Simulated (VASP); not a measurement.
Given:

```
Os
1.0
    5.51084     0.00000     0.00000
    2.75542     4.77253     0.00000
    0.00000     0.00000    20.58239
Os
16
Direct
  0.83333   0.33333   0.34452
  0.33333   0.33333   0.34452
  0.83333   0.83333   0.34452
  0.33333   0.83333   0.34452
  0.00000   0.00000   0.44717
  0.50000   0.00000   0.44717
  0.00000   0.50000   0.44717
  0.50000   0.50000   0.44717
  0.83333   0.33333   0.55283
  0.33333   0.33333   0.55283
  0.83333   0.83333   0.55283
  0.33333   0.83333   0.55283
  0.00000   0.00000   0.65548
  0.50000   0.00000   0.65548
  0.00000   0.50000   0.65548
  0.50000   0.50000   0.65548
```

The numbers are results of PBE GGA, VASP's PBE PAW potentials (set 64) (plane waves; VASP), not measurements. Run with PREC = Normal, 400 eV cut-off, 6×6×1 Γ-centred mesh, first-order Methfessel-Paxton smearing of 0.10 eV, potentials Os.

Unless said otherwise, spin-orbit coupling is left out, though it shifts the bands of the heavy elements here.

Predict the energy per atom (σ→0), band gap (on the k-mesh) with the smallest direct gap where there is one.

- band gap (on the k-mesh): none (metal, semimetal or under 0.01 eV)
- energy per atom (σ→0): -10.631 eV/atom

The absolute energy has meaning only against runs of the same code, potentials and settings.

The cell is a thin slab with vacuum, built from Os (hcp): (001) face.
